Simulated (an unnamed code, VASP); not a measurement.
# TeWSe in two plane-wave programs

Aim: how closely do two programs agree when they are given the same cell, functional and k mesh? The cell is taken from a series of runs on this material, whose earlier steps may have relaxed, scaled, displaced or heated it; both programs get it as it stands.

Program: the unnamed code. Level of theory: plane waves, with VASP 6.6.1 beside it; PBEsol. Results are calculated unless marked as measured.

## Step 1: The starting structure

The cell holds 3 atoms: 1 W, 1 Se and 1 Te. Cell: a = 3.517 Å, b = 3.517 Å, c = 30.400 Å, α = 90.0°, β = 90.0°, γ = 120.0°. Vacuum lies along c.

## Step 2: unnamed code: zone-centre phonons, PBEsol, pair 1

The unnamed code runs on its PAW soft_1 files.

Second derivatives magnify differences that forces hide, and they need a tight electronic threshold.

File input.yaml:

```yaml
crystal:
  lattice:
    - [3.5165832396, 0.0, 0.0]
    - [-1.7582916198, 3.0454504201, 0.0]
    - [0.0, 0.0, 30.4]
  atoms:
    - { symbol: W, position: [0.3333333333, 0.6666666667, 0.330516065] }
    - { symbol: Se, position: [0.6666666667, 0.3333333333, 0.3821706253] }
    - { symbol: Te, position: [0.6666666667, 0.3333333333, 0.2708659413] }
  periodic: [true, true, false]
kpoints:
  mp_grid: { grid: [9, 9, 1] }
hamiltonian:
  xc: pbesol
  pseudopotentials: { kind: paw, paw: { folder: soft_1 }, xc_functional: pbe }
scf:
  occupations: { method: fixed }
output:
  eigenvalues: true
phonons:
  method: dfpt
```

Launch:

```console
$ dft run input.yaml --threads 4 --pin off --max-ram 16384MiB --backend cpu --events-out ev --progress --plain --runs-dir out
```

Numbers of over 12 decimals in the logs are rounded to 6 here.

The program printed:

```text
Engine: dft, aarch64-unknown-linux-gnu
Pseudopotentials: kind: paw
Pseudopotential: W, paw, valence charge 14, recommended cutoff 420 eV (normal), soft_1/W.paw
Pseudopotential: Se, paw, valence charge 16, recommended cutoff 420 eV (normal), soft_1/Se.paw
Pseudopotential: Te, paw, valence charge 16, recommended cutoff 420 eV (normal), soft_1/Te.paw
Functional definition: PBEsol
  exchange = pbesol_x
  correlation = pbesol_c
Crystal: 3 atoms, lattice volume = 325.571 Å³
Basis set: ecut = 420 eV, 6335 PW (Γ), exchange–correlation on 48×48×432 points (8 copies of the dense FFT grid, shifted against one another)
Bands: 28, of which v1, the nominal top of the filled ones, is band 23 counted from 1 (22 counted from 0)
Symmetry: 6 space group operations
k-points: 25 of 81 (irreducible under 2 space group operations, time reversal used)
Non-local potential: W, projectors of the file, l = 0: 3, l = 1: 2, l = 2: 2, l = 3: 1
Non-local potential: Se, projectors of the file, l = 0: 2, l = 1: 2, l = 2: 3, l = 3: 1
Non-local potential: Te, projectors of the file, l = 0: 2, l = 1: 2, l = 2: 2, l = 3: 1
PAW form: soft (Blöchl's): semilocal exchange-correlation on the pseudo side does not see the compensation charge
PAW frozen core: W, regenerated for the run's functional, and the local potential with it (the file was generated under x = pbe(κ = 0.804, μ = 0.219515), c = pbe(β = 0.066725))
PAW frozen core: Se, regenerated for the run's functional, and the local potential with it (the file was generated under x = pbe(κ = 0.804, μ = 0.219515), c = pbe(β = 0.066725))
PAW frozen core: Te, regenerated for the run's functional, and the local potential with it (the file was generated under x = pbe(κ = 0.804, μ = 0.219515), c = pbe(β = 0.066725))
PAW one-centre angular grid: W, 590 points (default); XC on 64 Gauss nodes
PAW one-centre angular grid: Se, 590 points (default); XC on 64 Gauss nodes
PAW one-centre angular grid: Te, 590 points (default); XC on 64 Gauss nodes
Initial density: superposition of atomic densities (neutral atoms: chi_scale 0, normalization atom)
Initial wavefunctions: pseudopotential atomic-orbital guess
Functional: x = pbesol(κ = 0.804, μ = 0.123457), c = pbesol(β = 0.046)
SCF iter   1: F=—  HF=-22584.512266 eV  |F-HF|=—  |Δ(HF+E_count)|=         —  Δρ=1.44e-2  dr2=1.72e0  ethr=3.10e-3  ⟨swp⟩=7.5  Hψ=3462  notcnv=0  defer=71
preconditioner: auto → Resta (q_TF=auto, 1.969 Å⁻¹)  ε∞=2.1  [insulator: Δε(μ)=0.800 eV  Ē_g=8.182 eV  n_scr=18 (ndim 8)  ℏωp=8.7 eV  f_vac=0.754  ε∞_Penn≈2.1  vacuum switching on, ρ_ref=4.9e-3 e/Å³]
SCF iter   2: F=—  HF=-22584.387363 eV  |F-HF|=—  |Δ(HF+E_count)|=   1.25e-1  Δρ=1.02e-2  dr2=2.18e0  ethr=3.10e-3  ⟨swp⟩=4.2  Hψ=1405  notcnv=0  defer=69
SCF iter   3: F=—  HF=-22584.223133 eV  |F-HF|=—  |Δ(HF+E_count)|=   1.64e-1  Δρ=6.08e-3  dr2=5.61e-1  ethr=3.10e-3  ⟨swp⟩=4.2  Hψ=1147  notcnv=0  defer=72
SCF iter   4: F=—  HF=-22584.168342 eV  |F-HF|=—  |Δ(HF+E_count)|=   5.48e-2  Δρ=2.93e-3  dr2=8.29e-2  ethr=1.22e-3  ⟨swp⟩=3.0  Hψ=1104  notcnv=0  defer=74
SCF iter   5: F=—  HF=-22584.157221 eV  |F-HF|=—  |Δ(HF+E_count)|=   1.11e-2  Δρ=1.11e-3  dr2=5.51e-3  ethr=1.80e-4  ⟨swp⟩=3.4  Hψ=1181  notcnv=0  defer=75
SCF iter   6: F=—  HF=-22584.157211 eV  |F-HF|=—  |Δ(HF+E_count)|=   9.44e-6  Δρ=3.68e-4  dr2=2.87e-4  ethr=1.20e-5  ⟨swp⟩=3.4  Hψ=1262  notcnv=0  defer=75
SCF iter   7: F=—  HF=-22584.157372 eV  |F-HF|=—  |Δ(HF+E_count)|=   1.60e-4  Δρ=8.80e-5  dr2=4.54e-5  ethr=6.24e-7  ⟨swp⟩=3.0  Hψ=1449  notcnv=0  defer=75
SCF iter   8: F=—  HF=-22584.157372 eV  |F-HF|=—  |Δ(HF+E_count)|=   4.81e-7  Δρ=2.42e-5  dr2=2.22e-6  ethr=9.87e-8  ⟨swp⟩=4.0  Hψ=1549  notcnv=0  defer=75
SCF iter   9: F=—  HF=-22584.157451 eV  |F-HF|=—  |Δ(HF+E_count)|=   7.93e-5  Δρ=5.93e-6  dr2=1.36e-7  ethr=4.82e-9  ⟨swp⟩=4.0  Hψ=1502  notcnv=0  defer=72
SCF iter  10: F=—  HF=-22584.157452 eV  |F-HF|=—  |Δ(HF+E_count)|=   2.77e-7  Δρ=1.60e-6  dr2=1.55e-8  ethr=2.96e-10  ⟨swp⟩=3.4  Hψ=1339  notcnv=0  defer=72
SCF iter  11: F=—  HF=-22584.157452 eV  |F-HF|=—  |Δ(HF+E_count)|=   1.95e-8  Δρ=4.10e-7  dr2=9.54e-10  ethr=3.37e-11  ⟨swp⟩=3.6  Hψ=1573  notcnv=0  defer=72
SCF iter  12: F=—  HF=-22584.157452 eV  |F-HF|=—  |Δ(HF+E_count)|=   2.59e-9  Δρ=1.41e-7  dr2=8.10e-10  ethr=2.07e-12  ⟨swp⟩=3.8  Hψ=1242  notcnv=0  defer=72
SCF iter  13: F=-22584.157452 eV  HF=-22584.157452 eV  |F-HF|=1.09e-10  |Δ(HF+E_count)|=  1.89e-10  Δρ=6.27e-8  dr2=3.28e-11  ethr=1.00e-12  ⟨swp⟩=26.2  Hψ=7618  notcnv=0
SCF 1 converged in 13 iterations: F = -22584.157452 eV  dr2 = 3.28e-11
  greatest PAW one-centre occupation: 1.000 electrons in one spin orbital (limit 2), on the Se atom at site 1 (counted from 0), in its partial waves of l = 2
DFPT response loops at Γ: preconditioner auto → none (the input reference at scf.mixing.eps_inf says where Resta's filter doesn't serve); β = 0.50; Broyden in place of MSR1
SCF converged after 13 iterations
Free energy (F): -22584.157452 eV
Harris-Foulkes:  -22584.157452 eV  (|F-HF|=1.09e-10)
Internal energy: -22584.157452 eV  (E = F + TS)
E sigma→0 (E₀):  -22584.157452 eV
Fermi energy:    -5.010694 eV
--- Per-component energies (eV) ---
  E_band       = -1537.553829
  E_kinetic    = 704.158454
  E_local      = -109893.595822  (includes V_loc(G=0)·N_el)
  E_nonlocal   = -305.857054
  E_hartree    = 54565.623130
  E_xc         = -470.921521
  E_vxc        = -422.019659  (∫ρ·V_xc dr)
  E_paw        = -15132.084346  (= ΣΔE_a)
  E_vpaw       = -751.485073  (= ΣTr[D̂ρ^β])
  E_aug_tail   = -0.000136  (compensation charges beyond the density's cutoff)
  E_ewald      = 47946.914723
  E_core_change = 1.605121  (= ΣΔE_core)
  E_smearing   = -0.000000  (= −TS)
  E_closure    = 0.000000  (closes the sum)
  Σ components = -22584.157452   (vs F -22584.157452, Δ=0.00e0)
--- Band table (eV; the first three rows and the last of 25) ---
  k-point 0: bands = [... 19 lower, -6.9408, -6.1963, -6.1963, -5.0107, -2.3929, -2.3929, -1.7123, -1.7123, ... 1 higher]
  k-point 1: bands = [... 19 lower, -7.1665, -6.3884, -6.2168, -5.1184, -2.7134, -2.4467, -2.3303, -1.8063, ... 1 higher]
  k-point 2: bands = [... 19 lower, -7.4214, -6.5608, -6.4098, -5.5859, -3.1968, -2.7311, -2.5948, -1.4699, ... 1 higher]
  k-point 24: bands = [... 19 lower, -8.1474, -7.6815, -6.4661, -5.6329, -3.4036, -3.1481, -2.4027, -1.0648, ... 1 higher]
--- Phonons (Γ-DFPT): 6 representative perturbations + reference, on 25 of 81 k-points (Σ response iterations 28) ---
  k mesh reduced under 2 symmetry operations, with k and −k counted as one. Each operation leaves every solved perturbation unchanged. A smaller set is not used because it would not reduce the number of displacements times k-points to solve
  ASR residual: 6.337e-5 → 0.000e0 eV/Å²; symmetrization residual: 1.130e-4 eV/Å²
  ASR residual per site (eV/Å²): 5.15e-5 4.27e-5 6.34e-5
  Γ frequencies (cm⁻¹): 0.00 0.00 0.00 137.42 137.42 201.89 216.96 216.96 271.01
  non-analytic LO–TO correction: not included (Born effective charges unavailable; polar crystals: no LO–TO splitting at Γ)
```

It took 52 s on 4 threads of Arm Neoverse V1, shared host; peak memory 1.2 GiB.

Reading the cycles: dr2 is the Hartree energy of the density residual (eV), the measure of convergence; HF is the Harris–Foulkes estimate of the energy, which meets the free energy F at convergence.

(Part 1 of 3 ends here.)

[Lines on the potential files, build, host, timing and source positions are cut from VASP's logs without a mark.]

[Logs are printed without paths, hosts, clocks, repeated set-up lines and the standing remarks that a program may print on its own settings, such as how far it seeks lower states.]

[Hosts, paths, dates, database ids (printed as entryN), source tags and the programs' standing remarks are cut or masked in the printed files.]

[VASP runs that did not converge can be left out without a line of their own.]
